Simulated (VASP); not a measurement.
Data:

```xyz
3
Lattice="1.9688 -3.4100 0.0000 1.9688 3.4100 0.0000 0.0000 0.0000 6.1430" Properties=species:S:1:pos:R:3 pbc="T T T"
Te     2.5922    -2.3301     4.0954
Te     2.6906     0.0000     0.0000
Te     2.5922     2.3301     2.0477
```

The numbers are results of PBE GGA, VASP's PBE PAW potentials (set 64) (plane waves; VASP 6.6.1), not measurements. Numerical set-up: 500 eV cut-off, 9×9×5 Γ-centred mesh, first-order Methfessel-Paxton smearing of 0.10 eV, potentials Te.

Energy and stress use the plane-wave basis of the starting cell.

Q: The ions, cell shape and volume at an external pressure of 20.0 GPa are relaxed. Give the cell that the relaxation ends in.

A: 
```xyz
3
Lattice="1.7722 -3.0695 0.0000 1.7722 3.0695 0.0000 0.0000 0.0000 6.5830" Properties=species:S:1:pos:R:3 pbc="T T T"
Te     2.3624    -2.0474     4.3886
Te     2.3642     0.0000     0.0000
Te     2.3624     2.0474     2.1943
```
Space group R-3m (166), at a tolerance of 0.03 Å.

Q: How do energy and volume change from the first to the last step?

A: The energy (σ→0) changes by +328.1 meV/atom and the volume by -13.2 %, in 19 ionic steps.

```tsv
step	E(σ→0) (eV)	max force (eV/Å)	pressure (GPa)	volume (Å³)
1	-8.8528	0.000	10.00	82.48
2	-5.7074	0.395	51.75	63.64
3	-8.2628	0.112	19.39	75.90
4	-8.2271	0.118	19.90	75.61
5	-8.2104	0.120	20.14	75.48
6	-8.1728	0.110	20.14	74.95
7	-8.0970	0.122	20.01	73.81
8	-7.8099	0.084	20.76	71.19
9	-7.8916	0.098	20.63	71.89
10	-7.8377	0.085	20.67	71.40
11	-7.8258	0.085	20.69	71.31
12	-8.0477	0.036	17.10	73.20
13	-7.8761	0.073	19.90	71.71
14	-7.8909	0.045	19.91	71.81
15	-7.8955	0.036	19.91	71.85
16	-7.8734	0.019	20.09	71.66
17	-7.8546	0.007	20.29	71.51
18	-7.8816	0.002	19.80	71.73
19	-7.8684	0.003	20.05	71.62
```

The run starts from tellurium's trigonal chain structure and relaxes it under an external pressure of 20 GPa. Real tellurium leaves this structure for other phases at lower pressure. Here the chains are lost on the way: the end cell is rhombohedral, with all atoms equivalent (like α-Hg, with a rhombohedral angle below 90°, unlike β-Po, whose angle is above 90°). No other structures were compared, so it needn't be the stable phase. Symmetry was kept, so distortions that lower it aren't found.
